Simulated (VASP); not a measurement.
The cell holds one Re (hcp) (1 0 -1 0) slab, with vacuum along c, ions free to move until forces fall under 0.03 eV/Å, no reconstruction beyond this cell, dipole correction on.

```
CELL_PARAMETERS angstrom
      4.48591     0.00000     0.00000
      0.00000     2.77239     0.00000
      0.00000     0.00000    24.67117
ATOMIC_POSITIONS crystal
  Re 0.25000 0.50000 0.37002
  Re 0.75000 0.00000 0.34289
  Re 0.25000 0.00000 0.46631
  Re 0.75000 0.50000 0.43503
  Re 0.25000 0.50000 0.56497
  Re 0.75000 0.00000 0.53369
  Re 0.25000 0.00000 0.65711
  Re 0.75000 0.50000 0.62998
```

Calculation: PBE GGA, VASP's PBE PAW potentials (set 64) (plane waves; VASP). Numerical set-up: 400 eV cut-off, 6×10×1 Γ-centred mesh, first-order Methfessel-Paxton smearing of 0.10 eV, potentials Re.

Slab and bulk use different k-meshes, so the surface energy is good to a few per cent at best. Unless said otherwise, spin-orbit coupling is left out, though it shifts the bands of the heavy elements here.

### Question
Predict its surface energy, work function, band gap (on the k-mesh).

### Answer

```yaml
surface_energy: 2.93 J/m^2
work_function: 4.62 eV
band gap (on the k-mesh): none (metal, semimetal or under 0.01 eV)
```

The cell is a thin slab with vacuum, built from Re (hcp): (100) face.
